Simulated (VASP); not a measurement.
```xyz
20
Lattice="6.0898 0.0000 0.0000 0.0000 2.4861 0.0000 0.0000 0.0000 29.3365" Properties=species:S:1:pos:R:3 pbc="T T T"
Ni     5.1063     0.6215     7.9512
Ni     1.0091     1.8646     8.5858
Ni     3.0287     0.6215     9.2178
Ni     5.0531     1.8646    10.0062
Ni     1.0235     0.6215    10.7189
Ni     3.0427     1.8646    11.4191
Ni     5.0704     0.6215    12.1565
Ni     1.0135     1.8646    12.8624
Ni     3.0448     0.6215    13.5863
Ni     5.0758     1.8646    14.3104
Ni     1.0140     0.6215    15.0261
Ni     3.0450     1.8646    15.7502
Ni     5.0763     0.6215    16.4741
Ni     1.0194     1.8646    17.1800
Ni     3.0471     0.6215    17.9174
Ni     5.0663     1.8646    18.6176
Ni     1.0367     0.6215    19.3303
Ni     3.0611     1.8646    20.1187
Ni     5.0807     0.6215    20.7508
Ni     0.9835     1.8646    21.3853
```
Starting moments (μB, in the order of the record's atoms Ni Ni Ni Ni Ni Ni Ni Ni Ni Ni Ni Ni Ni Ni Ni Ni Ni Ni Ni Ni): 0.8 0.8 0.8 0.8 0.8 0.8 0.8 0.8 0.8 0.8 0.8 0.8 0.8 0.8 0.8 0.8 0.8 0.8 0.8 0.8.

Level of theory: PBE GGA, VASP's PBE PAW potentials (set 64) (plane waves; VASP). Settings: PREC = Normal, LREAL = Auto, 400 eV cut-off, 5×11×1 Γ-centred mesh, first-order Methfessel-Paxton smearing of 0.10 eV, potentials Ni.

Q: What does the run give for the cell moment, energy per atom (σ→0), band gap (on the k-mesh) with the smallest direct gap where there is one?

A: 
```json
{
  "band gap (on the k-mesh)": "none (metal, semimetal or under 0.01 eV)",
  "cell_moment": "13.10 μB",
  "energy per atom (σ→0)": "-5.262 eV/atom"
}
```

Q: Give the moment on each site (PAW-sphere projection).

A: 
```json
[
 {"site": "Ni1", "moment (μB)": "0.74"},
 {"site": "Ni2", "moment (μB)": "0.72"},
 {"site": "Ni3", "moment (μB)": "0.67"},
 {"site": "Ni4", "moment (μB)": "0.65"},
 {"site": "Ni5", "moment (μB)": "0.67"},
 {"site": "Ni6", "moment (μB)": "0.67"},
 {"site": "Ni7", "moment (μB)": "0.64"},
 {"site": "Ni8", "moment (μB)": "0.64"},
 {"site": "Ni9", "moment (μB)": "0.66"},
 {"site": "Ni10", "moment (μB)": "0.63"},
 {"site": "Ni11", "moment (μB)": "0.63"},
 {"site": "Ni12", "moment (μB)": "0.66"},
 {"site": "Ni13", "moment (μB)": "0.64"},
 {"site": "Ni14", "moment (μB)": "0.64"},
 {"site": "Ni15", "moment (μB)": "0.67"},
 {"site": "Ni16", "moment (μB)": "0.67"},
 {"site": "Ni17", "moment (μB)": "0.65"},
 {"site": "Ni18", "moment (μB)": "0.67"},
 {"site": "Ni19", "moment (μB)": "0.72"},
 {"site": "Ni20", "moment (μB)": "0.74"}
]
```

The absolute energy has meaning only against runs of the same code, potentials and settings.

The cell is a thin slab with vacuum, built from Ni (fcc): (211) face.
